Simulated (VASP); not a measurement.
Level of theory: revPBE GGA, VASP's PBE PAW potentials (set 64) (plane waves; VASP 6.6.1).

A VASP calculation is set up with these files.

INCAR:
```
ALGO = Normal
EDIFF = 1E-7
EDIFFG = -0.01
ENCUT = 520
GGA = RE
IBRION = 2
ISIF = 4
ISMEAR = 0
LASPH = .True.
LCHARG = .False.
LMAXMIX = 4
LREAL = .False.
LWAVE = .False.
NELM = 100
NSW = 30
PREC = Accurate
SIGMA = 0.05
SYSTEM = Se
```

**POSCAR**
```
Se
1
    3.0834472921    -5.3406873365     0.0000000000
    3.0834472921     5.3406873365     0.0000000000
    0.0000000000     0.0000000000     4.8868783368
Se
3
Direct
  1.0000000000   0.1554816998   0.6666670000
  0.8445183001   0.8445183001   0.0000000000
  0.1554816998   1.0000000000   0.3333330000
```

### KPOINTS
```
Automatic mesh
0
Gamma
4 4 5
0 0 0
```

POTCAR, in this order: Se (PBE.64 set). Program: vasp_std.

### Question
What will the output report for the number of irreducible k-points (NKPTS), largest plane-wave count, number of space-group operations, FFT grid (NGX, NGY, NGZ)?

### Answer

```json
{
  "number of irreducible k-points (NKPTS)": "14",
  "largest_plane_wave_count": "4387",
  "number_of_space_group_operations": "6",
  "FFT grid (NGX, NGY, NGZ)": "48 × 48 × 36"
}
```

The compound is Se in the trig structure. This cell is one point of a volume scan, at 0.94 of the reference volume. Symmetry was kept, so distortions that lower it aren't found.
